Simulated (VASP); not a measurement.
## A vacancy on the In site in a supercell of InSe

Wanted: what a vacancy on the In site costs in InSe and how the lattice relaxes round it. The start is a cell from a database of measured crystal structures.

Main program and level: VASP 6.6.1; LDA; plane waves and PAW (In, Se), in the first sound run; inputs show where later runs differ.

The database entry behind the starting cell differs from later determinations by our own check (c about 1.7 % long), so it need not match the best structure at ambient conditions.

## Step 1: The host crystal

It takes space group P6_3/mmc (No. 194, hexagonal). Conventional cell: a = 4.050 Å, b = 4.050 Å, c = 16.930 Å, α = 90.00°, β = 90.00°, γ = 120.00°. Nearest to In lie 3 Se at 2.52 Å. Nearest to Se lie 3 In at 2.52 Å. Farther neighbours and most contacts between anions are not listed.

## Step 2: The host at zero pressure

The later steps need the crystal at this functional's own lattice; a raised cutoff keeps the stress reliable while the cell changes.

The input, INCAR:

```
SYSTEM = InSe
PREC = Accurate
ENCUT = 350
EDIFF = 1E-06
NELM = 120
ISMEAR = 0
SIGMA = 0.05
LREAL = .FALSE.
ALGO = Normal
GGA = CA
NBANDS = 26
LORBIT = 11
LWAVE = .FALSE.
LCHARG = .FALSE.
KPAR = 4
LASPH = .TRUE.
IBRION = 2
NSW = 40
ISIF = 3
EDIFFG = -0.02
POTIM = 0.4
```

The input, POSCAR:

```
InSe
1.0
    4.0500000000      0.0000000000      0.0000000000
   -2.0250000000      3.5074028853      0.0000000000
    0.0000000000      0.0000000000     16.9300000000
In Se
4 4
Direct
    0.6666666667      0.3333333333      0.8430000000
    0.3333333333      0.6666666667      0.3430000000
    0.6666666667      0.3333333333      0.6570000000
    0.3333333333      0.6666666667      0.1570000000
    0.6666666667      0.3333333333      0.3980000000
    0.3333333333      0.6666666667      0.8980000000
    0.6666666667      0.3333333333      0.1020000000
    0.3333333333      0.6666666667      0.6020000000
```

The input, KPOINTS:

```
Automatic mesh
0
Gamma
5 5 2
0 0 0
```

The projector-augmented-wave data sets are In and Se (LDA family, release 64).

Started as:

```console
mpirun -np 4 vasp_std
```

The log of the run:

```text
[banner, memory and clock lines left out]
running    4 mpi-ranks, on    1 nodes
 distrk:  each k-point on    1 cores,    4 groups
 distr:  one band on    1 cores,    1 groups

 POSCAR found type information on POSCAR InSe
 POSCAR found :  2 types and       8 ions
 LDA part: xc-table for (Slater(with rela. corr.)+CA(PZ))
 , standard interpolation
 POSCAR, INCAR and KPOINTS ok, starting setup
 FFT: planning ... GRIDC
 FFT: planning ... GRID_SOFT
 FFT: planning ... GRID
 WAVECAR not read
 entering main loop
       N       E                     dE             d eps       ncg     rms          rms(c)
DAV:   1     0.152526464809E+03    0.15253E+03   -0.10450E+04   520   0.803E+02
DAV:   2    -0.174905802537E+02   -0.17002E+03   -0.16421E+03   690   0.154E+02
DAV:   3    -0.325596713961E+02   -0.15069E+02   -0.14988E+02   666   0.517E+01
DAV:   4    -0.327996085620E+02   -0.23994E+00   -0.23960E+00   664   0.746E+00
DAV:   5    -0.328034540808E+02   -0.38455E-02   -0.38423E-02   684   0.903E-01    0.117E+01
DAV:   6    -0.317961820412E+02    0.10073E+01   -0.12507E+00   580   0.392E+00    0.700E+00
DAV:   7    -0.315202217320E+02    0.27596E+00   -0.84872E-01   622   0.307E+00    0.113E+00
DAV:   8    -0.315010632494E+02    0.19158E-01   -0.98378E-02   636   0.125E+00    0.581E-01
DAV:   9    -0.315009798334E+02    0.83416E-04   -0.10284E-02   608   0.433E-01    0.122E-01
DAV:  10    -0.315007451343E+02    0.23470E-03   -0.75712E-04   660   0.106E-01    0.800E-02
DAV:  11    -0.315007580064E+02   -0.12872E-04   -0.11152E-04   636   0.418E-02    0.141E-02
DAV:  12    -0.315007565281E+02    0.14783E-05   -0.50590E-06   684   0.913E-03    0.482E-03
DAV:  13    -0.315007566062E+02   -0.78156E-07   -0.97110E-07   346   0.423E-03
   1 F= -.31500757E+02 E0= -.31499687E+02  d E =-.315008E+02
 curvature:   0.00 expect dE= 0.000E+00 dE for cont linesearch  0.000E+00
 trial: gam= 0.00000 g(F)=  0.179E+01 g(S)=  0.126E+01 ort = 0.000E+00 (trialstep = 0.100E+01)
 search vector abs. value=  0.305E+01
 bond charge predicted
       N       E                     dE             d eps       ncg     rms          rms(c)
DAV:   1    -0.334798574234E+02   -0.19791E+01   -0.58096E+01   536   0.311E+01    0.630E+00
DAV:   2    -0.328397075072E+02    0.64015E+00   -0.39345E+00   598   0.885E+00    0.317E+00
DAV:   3    -0.326834712388E+02    0.15624E+00   -0.70553E-01   580   0.295E+00    0.159E+00
DAV:   4    -0.326463584884E+02    0.37113E-01   -0.34757E-02   554   0.895E-01    0.705E-01
DAV:   5    -0.326365673194E+02    0.97912E-02   -0.18318E-02   560   0.526E-01    0.229E-01
DAV:   6    -0.326366916990E+02   -0.12438E-03   -0.10178E-03   562   0.132E-01    0.118E-01
DAV:   7    -0.326366349852E+02    0.56714E-04   -0.15737E-04   628   0.491E-02    0.482E-02
DAV:   8    -0.326366358744E+02   -0.88918E-06   -0.43493E-05   602   0.252E-02    0.114E-02
DAV:   9    -0.326366372931E+02   -0.14188E-05   -0.60085E-06   544   0.103E-02    0.702E-03
DAV:  10    -0.326366369163E+02    0.37687E-06   -0.10534E-06   322   0.417E-03
   2 F= -.32636637E+02 E0= -.32636637E+02  d E =-.113588E+01
[... from here on, the cycles between the ionic steps are left out ...]
   3 F= -.32677776E+02 E0= -.32677776E+02  d E =-.117702E+01
   4 F= -.33036880E+02 E0= -.33036880E+02  d E =-.359104E+00
   5 F= -.33125027E+02 E0= -.33125026E+02  d E =-.447251E+00
   6 F= -.33223653E+02 E0= -.33223188E+02  d E =-.986261E-01
   7 F= -.33239252E+02 E0= -.33239058E+02  d E =-.114225E+00
   8 F= -.33300905E+02 E0= -.33300905E+02  d E =-.616536E-01
   9 F= -.33303386E+02 E0= -.33303386E+02  d E =-.641339E-01
  10 F= -.33303383E+02 E0= -.33303383E+02  d E =-.641310E-01
  11 F= -.33306232E+02 E0= -.33306232E+02  d E =-.284955E-02
  12 F= -.33306782E+02 E0= -.33306782E+02  d E =-.339964E-02
  13 F= -.33308128E+02 E0= -.33308128E+02  d E =-.134588E-02
  14 F= -.33308543E+02 E0= -.33308543E+02  d E =-.176040E-02
  15 F= -.33309350E+02 E0= -.33309350E+02  d E =-.807602E-03
  16 F= -.33311548E+02 E0= -.33311548E+02  d E =-.300472E-02
  17 F= -.33314849E+02 E0= -.33314849E+02  d E =-.630601E-02
  18 F= -.33316764E+02 E0= -.33316763E+02  d E =-.822085E-02
  19 F= -.33316904E+02 E0= -.33316904E+02  d E =-.836119E-02
  20 F= -.33317209E+02 E0= -.33317208E+02  d E =-.304808E-03
 trial-energy change:   -0.000305  1 .order   -0.000317   -0.001354    0.000720
 step:   0.7821(harm=  0.7916)  dis= 0.00127  next Energy=   -33.317337 (dE=-0.433E-03)
 bond charge predicted
       N       E                     dE             d eps       ncg     rms          rms(c)
DAV:   1    -0.333174055887E+02   -0.19684E-03   -0.58854E-03   522   0.323E-01    0.682E-02
DAV:   2    -0.333173573349E+02    0.48254E-04   -0.34311E-04   548   0.863E-02    0.248E-02
DAV:   3    -0.333173429330E+02    0.14402E-04   -0.53977E-05   592   0.271E-02    0.119E-02
DAV:   4    -0.333173394941E+02    0.34389E-05   -0.37113E-06   520   0.931E-03    0.561E-03
DAV:   5    -0.333173386015E+02    0.89264E-06   -0.16729E-06   344   0.533E-03
  21 F= -.33317339E+02 E0= -.33317338E+02  d E =-.434589E-03
 curvature:  -0.42 expect dE=-0.313E-04 dE for cont linesearch -0.172E-10
 trial: gam= 0.06766 g(F)=  0.635E-05 g(S)=  0.679E-04 ort = 0.221E-06 (trialstep = 0.113E+01)
 search vector abs. value=  0.797E-04
 reached required accuracy - stopping structural energy minimisation
```

Run time: 4.3 min. Hardware: 4 MPI ranks of Intel Xeon Platinum 8488C (Sapphire Rapids), shared host; peak memory 0.99 GiB.

The logs omit lines about the potential files and the build; timing stands in the text.

Parts of OUTCAR (step 2):

```text
ion  position               nearest neighbor table
   1  0.667  0.333  0.843-   6 2.52   6 2.52   6 2.52   3 3.15
   2  0.333  0.667  0.343-   5 2.52   5 2.52   5 2.52   4 3.15
   3  0.667  0.333  0.657-   8 2.52   8 2.52   8 2.52   1 3.15
   4  0.333  0.667  0.157-   7 2.52   7 2.52   7 2.52   2 3.15
   5  0.667  0.333  0.398-   2 2.52   2 2.52   2 2.52
   6  0.333  0.667  0.898-   1 2.52   1 2.52   1 2.52
   7  0.667  0.333  0.102-   4 2.52   4 2.52   4 2.52
   8  0.333  0.667  0.602-   3 2.52   3 2.52   3 2.52

  LATTYP: Found a hexagonal cell.
 ALAT       =     4.0500000000
 C/A-ratio  =     4.1802469136

 Subroutine GETGRP returns: Found 24 space group operations
 (whereof 12 operations were pure point group operations)

The static configuration has the point symmetry D_3d.
 The point group associated with its full space group is D_6h.

 Found     10 irreducible k-points:

   k-points           NKPTS =     10   k-points in BZ     NKDIM =     10   number of bands    NBANDS=     26

   dimension x,y,z NGX =    28 NGY =   28 NGZ =  108
   dimension x,y,z NGXF=    56 NGYF=   56 NGZF=  216

   ENCUT  =  350.0 eV  25.72 Ry    5.07 a.u.   6.18  6.18 25.83*2*pi/ulx,y,z

   NELECT =      36.0000    total number of electrons

 k-points in reciprocal lattice and weights: Automatic mesh
   0.00000000  0.00000000  0.00000000       0.020
   0.20000000  0.00000000  0.00000000       0.120
   0.40000000 -0.00000000  0.00000000       0.120
   0.20000000  0.20000000  0.00000000       0.120
   0.40000000  0.20000000  0.00000000       0.120
   0.00000000  0.00000000  0.50000000       0.020
   0.20000000  0.00000000  0.50000000       0.120
   0.40000000 -0.00000000  0.50000000       0.120
   0.20000000  0.20000000  0.50000000       0.120
   0.40000000  0.20000000  0.50000000       0.120

 average (electrostatic) potential at core
       1 -39.6764       2 -39.6764       3 -39.6764       4 -39.6764       5 -61.1042
       6 -61.1042       7 -61.1042       8 -61.1042

 E-fermi :   3.3430

 k-point     1 :       0.0000    0.0000    0.0000
  band No.  band energies     occupation
    ...
     14       2.0005      2.00000
     15       2.0005      2.00000
     16       2.0856      2.00000
     17       2.0856      2.00000
     18       3.2086      1.99986
     19       3.4774      0.00014
     20       4.9731      0.00000
     21       5.2358      0.00000
     22       5.2536      0.00000
     23       7.3044      0.00000
    ...

 k-point     2 :       0.2000    0.0000    0.0000
  band No.  band energies     occupation
    ...
     14       1.3960      2.00000
     15       1.5935      2.00000
     16       1.7364      2.00000
     17       2.0705      2.00000
     18       2.8083      2.00000
     19       5.0165      0.00000
     20       5.3467      0.00000
     21       5.4120      0.00000
     22       5.8902      0.00000
     23       6.8520      0.00000
    ...

 k-point     3 :       0.4000   -0.0000    0.0000
  band No.  band energies     occupation
    ...
     14       1.0331      2.00000
     15       1.1920      2.00000
     16       1.2393      2.00000
     17       1.3211      2.00000
     18       1.9579      2.00000
     19       4.2625      0.00000
     20       4.4245      0.00000
     21       5.1249      0.00000
     22       5.2232      0.00000
     23       6.4660      0.00000
    ...

  Total       -0.0136480     -0.0136480     -0.1170369      0.0000000     -0.0000000      0.0000000
  in kB       -0.0966733     -0.0966733     -0.8290101      0.0000000     -0.0000000      0.0000000
  external PRESSURE =      -0.3407855 kB  Pullay stress =       0.0000000 kB

  energy-cutoff  :      350.00
  volume of cell :      226.19
      direct lattice vectors                 reciprocal lattice vectors
     3.986902169  0.000000000  0.000000000     0.250821304  0.144811747 -0.000000000
    -1.993451085  3.452758561 -0.000000000    -0.000000000  0.289623494 -0.000000000
     0.000000000  0.000000000 16.431290872    -0.000000000  0.000000000  0.060859491

 POSITION                                       TOTAL-FORCE (eV/Angst)
 -----------------------------------------------------------------------------------
      1.99345      1.15092     13.69108         0.000000     -0.000000     -0.002979
     -0.00000      2.30184      5.47543        -0.000000     -0.000000     -0.002979
      1.99345      1.15092     10.95586         0.000000      0.000000      0.002979
     -0.00000      2.30184      2.74021        -0.000000      0.000000      0.002979
      1.99345      1.15092      6.75749        -0.000000      0.000000     -0.005682
     -0.00000      2.30184     14.97313         0.000000     -0.000000     -0.005682
      1.99345      1.15092      1.45816         0.000000      0.000000      0.005682
     -0.00000      2.30184      9.67381         0.000000     -0.000000      0.005682
 -----------------------------------------------------------------------------------
    total drift:                               -0.000000      0.000000      0.000000

  FREE ENERGIE OF THE ION-ELECTRON SYSTEM (eV)
  ---------------------------------------------------
  free  energy   TOTEN  =       -33.3173386015 eV

  energy  without entropy=      -33.3173377815  energy(sigma->0) =      -33.31733819

 reached required accuracy - stopping structural energy minimisation

 total charge
# of ion       s       p       d       tot
------------------------------------------
    1        1.235   1.336   0.187   2.758
    2        1.235   1.336   0.187   2.758
    3        1.235   1.336   0.187   2.758
    4        1.235   1.336   0.187   2.758
    5        1.480   2.332   0.021   3.834
    6        1.480   2.332   0.021   3.834
    7        1.480   2.332   0.021   3.834
    8        1.480   2.332   0.021   3.834
--------------------------------------------------
tot         10.860  14.674   0.834  26.367

[... 3 further parts left out ...]
```

The gap is read on the k-mesh alone, so it is an upper bound where the band edges lie off the mesh. The data set In keeps the semicore shell frozen, which is cheaper and a little less accurate. The run keeps the 24 symmetry operations of its start, so it cannot find a distortion of lower symmetry.

The steps of the relaxation:

| step | energy less that of the first step (eV) | largest force (eV/Å) | pressure (GPa) | volume (Å³) |
| --- | --- | --- | --- | --- |
| 1 | 0.0000 | 2.8420 | 4.79 | 240.49 |
| 2 | -1.1359 | 0.5385 | -3.98 | 266.10 |
| 3 | -1.1770 | 0.9344 | -2.92 | 261.47 |
| 4 | -1.5361 | 0.3751 | -1.86 | 248.41 |
| 5 | -1.6243 | 0.3013 | -0.65 | 238.87 |
| 6 | -1.7229 | 0.4025 | 0.56 | 232.43 |
| 7 | -1.7385 | 0.4971 | 1.31 | 228.77 |
| 8 | -1.8001 | 0.1624 | 0.13 | 230.60 |
| 9 | -1.8026 | 0.0828 | -0.13 | 231.01 |
| 10 | -1.8026 | 0.0761 | -0.16 | 231.05 |
| 11 | -1.8055 | 0.0472 | -0.14 | 230.36 |
| 12 | -1.8060 | 0.0850 | -0.12 | 229.87 |
| 13 | -1.8074 | 0.0634 | 0.07 | 228.92 |
| 14 | -1.8078 | 0.0833 | 0.26 | 227.96 |
| 15 | -1.8086 | 0.0806 | 0.25 | 227.85 |
| 16 | -1.8108 | 0.0722 | 0.22 | 227.53 |
| 17 | -1.8141 | 0.0547 | 0.17 | 226.87 |
| 18 | -1.8160 | 0.0627 | 0.09 | 225.56 |
| 19 | -1.8161 | 0.0514 | 0.11 | 225.84 |
| 20 | -1.8165 | 0.0236 | -0.10 | 226.39 |
| 21 | -1.8166 | 0.0057 | -0.03 | 226.19 |

| conventional cell, symmetrised | before | after | change |
| --- | --- | --- | --- |
| a (Å) | 4.050 | 3.987 | -1.6 % |
| b (Å) | 4.050 | 3.987 | -1.6 % |
| c (Å) | 16.930 | 16.431 | -2.9 % |
| volume (Å³/atom) | 30.06 | 28.27 | -5.9 % |

The atoms that moved most (Å, as changes of fractional coordinates times the final cell):

| atom | dx | dy | dz | length |
| --- | --- | --- | --- | --- |
| Se6 | 0.000 | 0.000 | 0.218 | 0.218 |
| Se8 | 0.000 | 0.000 | -0.218 | 0.218 |
| Se7 | 0.000 | 0.000 | -0.218 | 0.218 |
| Se5 | 0.000 | 0.000 | 0.218 | 0.218 |
| In3 | 0.000 | 0.000 | 0.161 | 0.161 |
| In1 | 0.000 | 0.000 | -0.161 | 0.161 |
| In2 | 0.000 | 0.000 | -0.161 | 0.161 |
| In4 | 0.000 | 0.000 | 0.161 | 0.161 |

The relaxed structure:

```xyz
8
Lattice="3.9869 0.0000 0.0000 -1.9935 3.4528 0.0000 0.0000 0.0000 16.4313" Properties=species:S:1:pos:R:3 pbc="T T T"
In    1.9935    1.1509   13.6911
In    0.0000    2.3018    5.4754
In    1.9935    1.1509   10.9559
In    0.0000    2.3018    2.7402
Se    1.9935    1.1509    6.7575
Se    0.0000    2.3018   14.9731
Se    1.9935    1.1509    1.4582
Se    0.0000    2.3018    9.6738
```

A gap read on the k-mesh alone can miss the band edges.

Numbers from this step:

```yaml
electronic_cycles: 152
electrons: 36
free_energy_toten: -33.32 eV
fermi_energy: 3.343 eV
labelled_metallic_from_the_levels_on_this_mesh: no
gap_on_the_k_mesh: 0.2688 eV
least_direct_gap_on_the_k_mesh: 0.2688 eV
```

The run ended after 21 ionic steps, 1.817 eV below its first step, once forces and stress met EDIFFG = -0.02.

(Continued in part 2 of 5.)

[Lines on the potential files, build, host, timing and source positions are cut from VASP's logs without a mark.]

[Logs are printed without paths, hosts, clocks, repeated set-up lines and the standing remarks that a program may print on its own settings, such as how far it seeks lower states.]

[Hosts, paths, dates, database ids (printed as entryN), source tags and the programs' standing remarks are cut or masked in the printed files.]

[In band tables of VASP the shares of atoms and orbitals are scaled to a sum of 1 inside the atoms' spheres.]

[Runs that stopped without an error message from VASP are left out.]
